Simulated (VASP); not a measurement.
Here is the system:

```yaml
crystal:
  lattice:
    - [0.00000, 3.30691, 3.30691]
    - [3.30691, 0.00000, 3.30691]
    - [3.30691, 3.30691, 0.00000]
  atoms:
    - { symbol: Sn, position: [0.00000, 0.00000, 0.00000] }
    - { symbol: Sn, position: [0.25000, 0.25000, 0.25000] }
```

Method: PBE GGA with D3 dispersion (zero damping), VASP's PBE PAW potentials (set 64) (plane waves; VASP 6.6.1). Numerical set-up: 520 eV cut-off, 11×11×11 Γ-centred mesh, tetrahedra with Blöchl corrections, potentials Sn_d.

Unless said otherwise, spin-orbit coupling is left out, though it shifts the bands of the heavy elements here.

**Question.** Predict the energy per atom (σ→0), band gap (on the k-mesh) with the smallest direct gap where there is one.

**Answer.** 
| Quantity | Value |
|---|---|
| band gap (on the k-mesh) | none (metal, semimetal or under 0.01 eV) |
| energy per atom (σ→0) | -4.024 eV/atom |

The absolute energy has meaning only against runs of the same code, potentials and settings.

The compound is Sn in the diamond structure, grey tin, stable below 13 °C. It was relaxed first, which changed the volume by +6 %.
